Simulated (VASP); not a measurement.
```xyz
2
Lattice="0.0000 2.8450 2.8450 2.8450 0.0000 2.8450 2.8450 2.8450 0.0000" Properties=species:S:1:pos:R:3 pbc="T T T"
Eu     0.0000     0.0000     0.0000
S      2.8450     2.8450     2.8450
```

These are PBE GGA with D4 dispersion, VASP's PBE PAW potentials (set 64) (plane waves; VASP) values and carry that method's errors. Settings: 520 eV cut-off, 8×8×8 Γ-centred mesh, Gaussian smearing of 0.050 eV, potentials Eu_2 S.

The 4f electrons are frozen in the core of the lanthanide potential, so 4f levels, which can set the real gap, and their magnetism are missing.

Problem. The job: EuS (rock salt), 2 atoms, PBE-D4, static run, 520 eV, 8×8×8 Γ-centred mesh. Roughly how much core time does it take on a busy server core?

Solution. About 10 core-seconds (one run on a shared machine, a rough figure). It had 29 irreducible k-points, 11 bands, up to 1254 plane waves and 14 electronic steps.

The compound is EuS in the rock salt structure. This cell is one point of a volume scan, at 0.94 of the reference volume.
